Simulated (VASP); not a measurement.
A 62-atom supercell of GaAs (zinc blende) holds Ga vacancy with a neighbouring As vacancy in charge state +0. It is relaxed twice with PBE, once without spin polarisation (0 μB) and once with the total moment held at 2 μB, and the HSE06 energies are taken at these fixed geometries. The numbers are results of HSE06 screened hybrid, VASP's PBE PAW potentials (set 64) (plane waves; VASP), not measurements. Numerical set-up: PREC = Normal, LREAL = Auto, ISYM = 0, EDIFF = 1E-5, 400 eV cut-off, 1×1×1 Γ-centred mesh, Gaussian smearing of 0.050 eV, potentials Ga As.

The supercell is sampled at Γ alone, which is coarse: total energies, pressure and levels can be off, energies of defects by several tenths of an eV.

### Question
Which of these two states lies lower, and by how much?

### Answer
The state with 2 μB lies lower, by 0.29 eV. The unpolarised state has partly filled levels only 0.07 eV apart. A spin-polarised state with zero total moment was not tried and could lie below the unpolarised one, so this doesn't settle the ground state's spin.

The cell is a supercell with a defect, built from GaAs (zinc blende). The cell's shape comes from a PBE relaxation.
